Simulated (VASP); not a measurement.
# BaNaClO (an interface model) in VASP: further runs, part 2 of 2

VASP 6.6.1.

### Step 3. Electrostatic potential, PBE

This run uses another cell than the first one, of 22.58 Å³/atom, 1.037 times its volume.

INCAR reads:

```
PREC = Accurate
ENCUT = 520
EDIFF = 1E-7
ISMEAR = 0
SIGMA = 0.05
LREAL = F
LASPH = T
NELM = 60
ALGO = Normal
ISIF = 2
LWAVE = F
LCHARG = T
GGA = PE
LVHAR = T
```

KPOINTS reads:

```
regular mesh
0
Gamma
  5 5 1
```

POSCAR reads:

```
BaNaClO                                 
1.0
    3.9488059502      0.0000000000      0.0000000000
    0.0000000000      3.9488059502      0.0000000000
    0.0000000000      0.0000000000     23.1676957992
  Ba              O               Na              Cl            
     4     4     4     4
Direct
     0.0000000000000000    0.0000000000000000    0.0063172249268417
     0.5000000000000000    0.5000000000000000    0.1259198404615983
     0.0000000000000000    0.0000000000000000    0.2484041373932598
     0.5000000000000000    0.5000000000000000    0.3679959197607111
     0.5000000000000000    0.5000000000000000    0.0076765939746937
     0.0000000000000000    0.0000000000000000    0.1244632362690138
     0.5000000000000000    0.5000000000000000    0.2499118815364741
     0.0000000000000000    0.0000000000000000    0.3667489383237288
     0.0000000000000000    0.0000000000000000    0.4936313518779624
     0.5000000000000000    0.5000000000000000    0.6269397998522657
     0.0000000000000000    0.0000000000000000    0.7472542407484368
     0.5000000000000000    0.5000000000000000    0.8803877561646383
     0.5000000000000000    0.5000000000000000    0.5045305928276674
     0.0000000000000000    0.0000000000000000    0.6240674389966734
     0.5000000000000000    0.5000000000000000    0.7502158949189636
     0.0000000000000000    0.0000000000000000    0.8697495795670703
```

Potentials or basis: VASP PAW PBE potentials, release 64 (Ba_sv, O, Na_pv, Cl).

The run is started by

```
$ cat potpaw_PBE.64/Ba_sv/POTCAR potpaw_PBE.64/O/POTCAR potpaw_PBE.64/Na_pv/POTCAR potpaw_PBE.64/Cl/POTCAR > POTCAR
$ mpirun -np 1 vasp_std > vasp.out
```

OUTCAR:

```text
PREC = Accurate
   ENCUT = 520
   EDIFF = 1E-7
   ISMEAR = 0
   LREAL = F
   LASPH = T
   NELM = 60
   ISIF = 2
   GGA = PE

 ion  position               nearest neighbor table
   1  0.000  0.000  0.006-   6 2.74   5 2.79   5 2.79   5 2.79   5 2.79  16 3.16   2 3.93   2 3.93
                             2 3.93   2 3.93
   2  0.500  0.500  0.126-   5 2.74   6 2.79   6 2.79   6 2.79   6 2.79   7 2.87   1 3.93   1 3.93
                             1 3.93   1 3.93   3 3.98   3 3.98   3 3.98   3 3.98
   3  0.000  0.000  0.248-   8 2.74   7 2.79   7 2.79   7 2.79   7 2.79   6 2.87   4 3.93   4 3.93
                             4 3.93   4 3.93   2 3.98   2 3.98   2 3.98   2 3.98
   4  0.500  0.500  0.368-   7 2.74   8 2.79   8 2.79   8 2.79   8 2.79  13 3.16   3 3.93   3 3.93
                             3 3.93   3 3.93
   5  0.500  0.500  0.008-   2 2.74   1 2.79   1 2.79   1 2.79   1 2.79
   6  0.000  0.000  0.124-   1 2.74   2 2.79   2 2.79   2 2.79   2 2.79   3 2.87
   7  0.500  0.500  0.250-   4 2.74   3 2.79   3 2.79   3 2.79   3 2.79   2 2.87
   8  0.000  0.000  0.367-   3 2.74   4 2.79   4 2.79   4 2.79   4 2.79
   9  0.000  0.000  0.494-
  10  0.500  0.500  0.627-
  11  0.000  0.000  0.747-
  12  0.500  0.500  0.880-
  13  0.500  0.500  0.505-   4 3.16
[... 209 lines left out ...]
      2     -24.3079      2.00000
      3     -24.1996      2.00000
      4     -24.1128      2.00000
      5     -21.8788      2.00000
      6     -21.8788      2.00000
[... 439 lines left out ...]
     71       7.7323      0.00000
     72       7.9292      0.00000

------------------------ aborting loop because EDIFF is reached ----------------------------------------

  FORCE on cell =-STRESS in cart. coord.  units (eV):
  Direction    XX          YY          ZZ          XY          YZ          ZX
  --------------------------------------------------------------------------------------
  -------------------------------------------------------------------------------------
  Total        0.9019621      0.9019621      0.0221855      0.0000000      0.0000000      0.0000000
  in kB        4.0002251      4.0002251      0.0983934      0.0000000      0.0000000      0.0000000
  external PRESSURE =       2.6996145 kB  Pullay stress =       0.0000000 kB

 VOLUME and BASIS-vectors are now :
 -----------------------------------------------------------------------------
  energy-cutoff  :      520.00
  volume of cell :      361.26
      direct lattice vectors                 reciprocal lattice vectors
     3.948805950  0.000000000  0.000000000     0.253241109  0.000000000  0.000000000
     0.000000000  3.948805950  0.000000000     0.000000000  0.253241109  0.000000000
     0.000000000  0.000000000 23.167695799     0.000000000  0.000000000  0.043163550

 POSITION                                       TOTAL-FORCE (eV/Angst)
 -----------------------------------------------------------------------------------
      0.00000      0.00000      0.14636         0.000000     -0.000000      0.005219
      1.97440      1.97440      2.91727         0.000000      0.000000     -0.000623
      0.00000      0.00000      5.75495        -0.000000     -0.000000      0.000349
      1.97440      1.97440      8.52562         0.000000     -0.000000     -0.003851
      1.97440      1.97440      0.17785         0.000000      0.000000      0.001294
      0.00000      0.00000      2.88353         0.000000     -0.000000      0.002492
[... 8 lines left out ...]
      1.97440      1.97440     17.38077         0.000000     -0.000000      0.007952
      0.00000      0.00000     20.15009         0.000000     -0.000000      0.005227
 -----------------------------------------------------------------------------------
    total drift:                                0.000000      0.000000      0.002065

  FREE ENERGIE OF THE ION-ELECTRON SYSTEM (eV)
  ---------------------------------------------------
  free  energy   TOTEN  =       -73.9778509479 eV

  energy  without entropy=      -73.9778509479  energy(sigma->0) =      -73.97785095
```

stdout:

```text
POSCAR found type information on POSCAR BaO NaCl
 POSCAR found :  4 types and      16 ions
 scaLAPACK will be used
 LDA part: xc-table for (Slater+PW92), standard interpolation
 POSCAR, INCAR and KPOINTS ok, starting setup
 FFT: planning ... GRIDC
 FFT: planning ... GRID_SOFT
 FFT: planning ... GRID
 WAVECAR not read
 entering main loop
```

It took 5.9 min on 1 thread of Intel Xeon Platinum 8259CL at 2.50GHz (Skylake/Cascade Lake), shared host; peak memory 0.48 GiB.

Results:

| Property | Result |
| --- | --- |
| Free energy | -73.9779 eV |
| Pressure | 0.3 GPa |
| Largest force | 0.016 eV/Å |
| Band gap on the k mesh | 2.22 eV, indirect (least direct gap 2.29 eV) |

Forces in eV/Å, atoms in the order of the input:
```
Ba   0.000  0.000  0.005
Ba   0.000  0.000 -0.001
Ba   0.000  0.000  0.000
Ba   0.000  0.000 -0.004
O    0.000  0.000  0.001
O    0.000  0.000  0.002
O    0.000  0.000 -0.003
O    0.000  0.000 -0.002
Na   0.000  0.000 -0.007
Na   0.000  0.000  0.016
Na   0.000  0.000 -0.016
Na   0.000  0.000  0.007
Cl   0.000  0.000 -0.006
Cl   0.000  0.000 -0.007
Cl   0.000  0.000  0.008
Cl   0.000  0.000  0.005
```

Stress tensor (GPa, compression positive):
```
0.40 0.00 0.00
0.00 0.40 0.00
0.00 0.00 0.01
```

Levels at points of the mesh, in eV from the valence-band top:
```csv
k point,band 58,band 59,band 60,band 61,band 62,band 63
"(0.00, 0.00, 0.00)",-0.07,-0.06,-0.06,2.22,2.74,2.75
```

Caveat: spin-orbit coupling is left out, which moves the levels of the heavy elements. As with any semilocal functional, this PBE gap is likely too small.
